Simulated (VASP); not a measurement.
# CsNaI2 (CuAu-ordered zincblende type (invented)) (P-4m2) in VASP: further runs

Aim: see how the results for CsNaI2 (CuAu-ordered zincblende type (invented)) move with the level of theory and the settings. Levels: LDA, PBE. Tasks: single point, relaxation of cell and atoms.

Program: VASP 6.6.1. These are calculated values, not measurements. Logs are shortened: lines on timing, memory, paths and dates and some standing lists are left out, and cuts for length are marked.

### 1 The cell of the first run

It takes space group P-4m2 (No. 115, tetragonal). Conventional cell: a = 5.655 Å, b = 5.655 Å, c = 7.713 Å, α = 90.00°, β = 90.00°, γ = 90.00°. Na (site symmetry -4m2) has 4 I at 3.16 Å within 4.2 Å. Within 4.9 Å of Cs (site symmetry -4m2) lie 4 I at 3.74 Å. I (site symmetry 2mm) has 2 Na at 3.16 Å and 2 Cs at 3.74 Å within 4.2 Å.

### 2 Single point, LDA

File INCAR:

```
SYSTEM = CsNaI2
  ALGO = Normal
  EDIFF = 1E-6
  ENCUT = 520
  ISIF = 2
  ISMEAR = 0
  LASPH = .TRUE.
  LCHARG = .FALSE.
  LREAL = .FALSE.
  LWAVE = .FALSE.
  NBANDS = 23
  NELM = 60
  PREC = Accurate
  SIGMA = 0.01
```

File KPOINTS:

```
k-points
0
G
  4 4 4
  0 0 0
```

File POSCAR:

```
CsNaI2
1.0
    5.6545443997      0.0000000000      0.0000000000
    0.0000000000      5.6545443997      0.0000000000
    0.0000000000      0.0000000000      7.7129635193
Na Cs I
1 1 2
Direct
    0.0000000000      0.0000000000      0.0000000000
    0.5000000000      0.5000000000      0.5000000000
    0.0000000000      0.5000000000      0.1826174557
    0.5000000000      0.0000000000      0.8173825443
```

Potentials or basis: VASP PAW LDA potentials, release 64 (Na_pv, Cs_sv, I).

Launch:

```sh
cat potpaw_LDA.64/Na_pv/POTCAR potpaw_LDA.64/Cs_sv/POTCAR potpaw_LDA.64/I/POTCAR > POTCAR
mpirun -np 1 vasp_std > vasp.out
```

OUTCAR:

```text
SYSTEM = CsNaI2
   EDIFF = 1E-6
   ENCUT = 520
   ISIF = 2
   ISMEAR = 0
   LASPH = .TRUE.
   LREAL = .FALSE.
   NELM = 60
   PREC = Accurate

 ion  position               nearest neighbor table
   1  0.000  0.000  0.000-   3 3.16   4 3.16   3 3.16   4 3.16
   2  0.500  0.500  0.500-
   3  0.000  0.500  0.183-   1 3.16   1 3.16
   4  0.500  0.000  0.817-   1 3.16   1 3.16

  LATTYP: Found a simple tetragonal cell.
 ALAT       =     5.6545443997
 C/A-ratio  =     1.3640291727

  Lattice vectors:

 A1 = (   5.6545443997,   0.0000000000,   0.0000000000)
 A2 = (   0.0000000000,   5.6545443997,   0.0000000000)
 A3 = (   0.0000000000,   0.0000000000,   7.7129635193)

Analysis of symmetry for initial positions (statically):
=====================================================================
 Subroutine PRICEL returns:
 Original cell was already a primitive cell.

 Routine SETGRP: Setting up the symmetry group for a
 simple tetragonal supercell.

 Subroutine GETGRP returns: Found  8 space group operations
 (whereof  8 operations were pure point group operations)
 out of a pool of 16 trial point group operations.

The static configuration has the point symmetry D_2d.

Analysis of symmetry for dynamics (positions and initial velocities):
=====================================================================
 Subroutine PRICEL returns:
 Original cell was already a primitive cell.

 Routine SETGRP: Setting up the symmetry group for a
 simple tetragonal supercell.

 Subroutine GETGRP returns: Found  8 space group operations
 (whereof  8 operations were pure point group operations)
 out of a pool of 16 trial point group operations.

The dynamic configuration has the point symmetry D_2d.

 Subroutine INISYM returns: Found  8 space group operations
 (whereof  8 operations are pure point group operations),
 and found     1 'primitive' translations

----------------------------------------------------------------------------------------

                                     Primitive cell

  volume of cell :     246.6133

[... 77 lines left out ...]
   ISTART =      0    job   : 0-new  1-cont  2-samecut
   ICHARG =      2    charge: 1-file 2-atom 10-const
   ISPIN  =      1    spin polarized calculation?
   LNONCOLLINEAR =      F non collinear calculations
   LSORBIT =      F    spin-orbit coupling
   LASPH  =      T    aspherical Exc in radial PAW
   ENCUT  =  520.0 eV  38.22 Ry    6.18 a.u.  10.51 10.51 14.34*2*pi/ulx,y,z
   NELM   =     60;   NELMIN=  2; NELMDL= -5     # of ELM steps
   EDIFF  = 0.1E-05   stopping-criterion for ELM
   LREAL  =      F    real-space projection
   EDIFFG = 0.1E-04   stopping-criterion for IOM
   NSW    =      0    number of steps for IOM
   IBRION =     -1    ionic relax: 0-MD 1-quasi-New 2-CG
   NFREE  =      0    steps in history (QN), initial steepest desc. (CG)
   ISIF   =      2    stress and relaxation
   ISYM   =      2    0-nonsym 1-usesym 2-fastsym
   POTIM  = 0.5000    time-step for ionic-motion
   TEBEG  =    0.0;   TEEND  =   0.0 temperature during run
   PSTRESS=    0.0 pullay stress
   NELECT =      30.0000    total number of electrons
   NUPDOWN=      -1.0000    fix difference up-down
   EMIN   =  10.00;   EMAX   =-10.00  energy-range for DOS
   EFERMI =   0.00;   METHOD = LEGACY
   ISMEAR =     0;   SIGMA  =   0.01  broadening in eV -4-tet -1-fermi 0-gaus
   EFERMI_NEDOS =   21; number of points for ismear=-14 and -15
   IALGO  =     38    algorithm
   IMIX   =      4    mixing-type and parameters
     AMIX     =   0.40;   BMIX     =  1.00
     AMIX_MAG =   1.60;   BMIX_MAG =  1.00
  volume/ion in A,a.u.               =      61.65       416.06
  Fermi-wavevector in a.u.,A,eV,Ry     =   0.811166  1.532881  8.952501  0.657990
  Thomas-Fermi vector in A             =   1.920475
   LORBIT       =      0    0 simple, 1 ext, 2 COOP (PROOUT), +10 PAW based schemes
   GGA     = CA    functional components
   LHFCALC =     F    Hartree Fock is set to
   AEXX    =    0.0000 exact exchange contribution
   IVDW    =     0    specifies the selected vdW correction
   LEPSILON=     F    determine dielectric tensor
   LRPA    =     F    only Hartree local field effects (RPA)
 non-spin polarized calculation
 Gauss-broadening in eV      SIGMA  =   0.01
  energy-cutoff  :      520.00
  volume of cell :      246.61
 maximum number of plane-waves:      6673
   NGX = 21   NGY = 21   NGZ = 29

 number of electron      30.0000001 magnetization

 Free energy of the ion-electron system (eV)
  ---------------------------------------------------
  ext. energy  EPLUGINS =         0.00000000
  ---------------------------------------------------
  free energy    TOTEN  =       -11.41533910 eV

  energy without entropy =      -11.41533910  energy(sigma->0) =      -11.41533910

 E-fermi :  -1.4371     XC(G=0):  -6.2955

 val. band max:       -1.5735388063   @ k =   0.5000   0.5000   0.0000
 cond. band min:       1.5099876411   @ k =   0.0000   0.0000   0.0000
 fundamental gap:      3.0835264473
 Fermi energy:        -1.4371022499

 k-point     1 :       0.0000    0.0000    0.0000
  band No.  band energies     occupation
      1     -24.1205      2.00000
      2     -24.0902      2.00000
      3     -24.0902      2.00000
      4     -21.8368      2.00000
      5     -12.0422      2.00000
      6     -11.9777      2.00000
[... 457 lines left out ...]
     22       5.6388      0.00000
     23       5.6417      0.00000

------------------------ aborting loop because EDIFF is reached ----------------------------------------

  FORCE on cell =-STRESS in cart. coord.  units (eV):
  Direction    XX          YY          ZZ          XY          YZ          ZX
  --------------------------------------------------------------------------------------
  -------------------------------------------------------------------------------------
  Total       -1.4999219     -1.4999219     -1.5102161      0.0000000      0.0000000     -0.0000000
  in kB       -9.7445707     -9.7445707     -9.8114491      0.0000000      0.0000000     -0.0000000
  external PRESSURE =      -9.7668635 kB  Pullay stress =       0.0000000 kB

 VOLUME and BASIS-vectors are now :
 -----------------------------------------------------------------------------
  energy-cutoff  :      520.00
  volume of cell :      246.61
      direct lattice vectors                 reciprocal lattice vectors
     5.654544400  0.000000000  0.000000000     0.176848908  0.000000000  0.000000000
     0.000000000  5.654544400  0.000000000     0.000000000  0.176848908  0.000000000
     0.000000000  0.000000000  7.712963519     0.000000000  0.000000000  0.129651851

 POSITION                                       TOTAL-FORCE (eV/Angst)
 -----------------------------------------------------------------------------------
      0.00000      0.00000      0.00000         0.000000      0.000000      0.000000
      2.82727      2.82727      3.85648         0.000000     -0.000000      0.000000
      0.00000      2.82727      1.40852         0.000000      0.000000      0.021304
      2.82727      0.00000      6.30444         0.000000      0.000000     -0.021304
 -----------------------------------------------------------------------------------
    total drift:                               -0.000000      0.000000     -0.000000

  FREE ENERGIE OF THE ION-ELECTRON SYSTEM (eV)
  ---------------------------------------------------
  free  energy   TOTEN  =       -11.4153391001 eV

  energy  without entropy=      -11.4153391001  energy(sigma->0) =      -11.41533910
```

OSZICAR:

```text
N       E                     dE             d eps       ncg     rms          rms(c)
DAV:   1     0.190556916598E+03    0.19056E+03   -0.11592E+04   924   0.102E+03
DAV:   2     0.104566968787E+02   -0.18010E+03   -0.17040E+03  1054   0.200E+02
DAV:   3    -0.112070981925E+02   -0.21664E+02   -0.21591E+02  1038   0.741E+01
DAV:   4    -0.118441634200E+02   -0.63707E+00   -0.63672E+00  1097   0.152E+01
DAV:   5    -0.118575798505E+02   -0.13416E-01   -0.13416E-01  1138   0.215E+00    0.230E+00
DAV:   6    -0.115011095224E+02    0.35647E+00   -0.44898E-01  1017   0.232E+00    0.158E+00
DAV:   7    -0.114086520111E+02    0.92458E-01   -0.31954E-01  1053   0.182E+00    0.925E-01
DAV:   8    -0.114134906020E+02   -0.48386E-02   -0.24134E-02  1024   0.758E-01    0.199E-01
DAV:   9    -0.114138120235E+02   -0.32142E-03   -0.29125E-03  1116   0.234E-01    0.108E-01
DAV:  10    -0.114153095210E+02   -0.14975E-02   -0.10893E-03   898   0.130E-01    0.360E-02
DAV:  11    -0.114153205448E+02   -0.11024E-04   -0.34529E-05  1155   0.277E-02    0.135E-02
DAV:  12    -0.114153394128E+02   -0.18868E-04   -0.38135E-05   954   0.270E-02    0.897E-03
DAV:  13    -0.114153391001E+02    0.31270E-06   -0.33306E-06  1074   0.797E-03
   1 F= -.11415339E+02 E0= -.11415339E+02  d E =-.126361E-84
```

stdout:

```text
POSCAR found type information on POSCAR NaCsI
 POSCAR found :  3 types and       4 ions
 scaLAPACK will be used
 LDA part: xc-table for (Slater(with rela. corr.)+CA(PZ))
 , standard interpolation
 POSCAR, INCAR and KPOINTS ok, starting setup
 FFT: planning ... GRIDC
 FFT: planning ... GRID_SOFT
 FFT: planning ... GRID
 WAVECAR not read
 entering main loop
```

It took 47 s on 1 thread of AMD EPYC 9R45 (Zen 5), shared host; peak memory 0.27 GiB.

Results:

- Free energy: -11.4153 eV
- Pressure: -1.0 GPa
- Largest force: 0.021 eV/Å
- Band gap on the k mesh: 3.08 eV (least direct gap 3.30 eV)

Forces in eV/Å, atoms in the order of the input:
```
Na   0.000  0.000  0.000
Cs   0.000  0.000  0.000
I    0.000  0.000  0.021
I    0.000  0.000 -0.021
```

Levels at points of the mesh, in eV from the valence-band top:
```
           k point  band 12  band 13  band 14  band 15  band 16  band 17  band 18  band 19
(0.00, 0.00, 0.00)    -0.63    -0.29    -0.22    -0.22     3.08     4.48     5.23     6.02
(0.50, 0.00, 0.00)    -0.56    -0.31    -0.28    -0.25     4.75     4.80     5.23     5.83
(0.50, 0.50, 0.00)    -0.52    -0.43    -0.43     0.00     4.76     4.90     4.90     6.62
(0.00, 0.00, 0.50)    -0.69    -0.53    -0.15    -0.15     4.18     4.24     5.29     5.79
(0.50, 0.00, 0.50)    -0.55    -0.29    -0.26    -0.12     4.52     5.21     5.52     5.71
(0.50, 0.50, 0.50)    -0.55    -0.41    -0.41    -0.31     4.93     4.96     4.96     6.63
```

Caveat: spin-orbit coupling is left out, which moves the levels of the heavy elements. A k mesh can miss the band edges.

(Continued in part 2 of 2.)
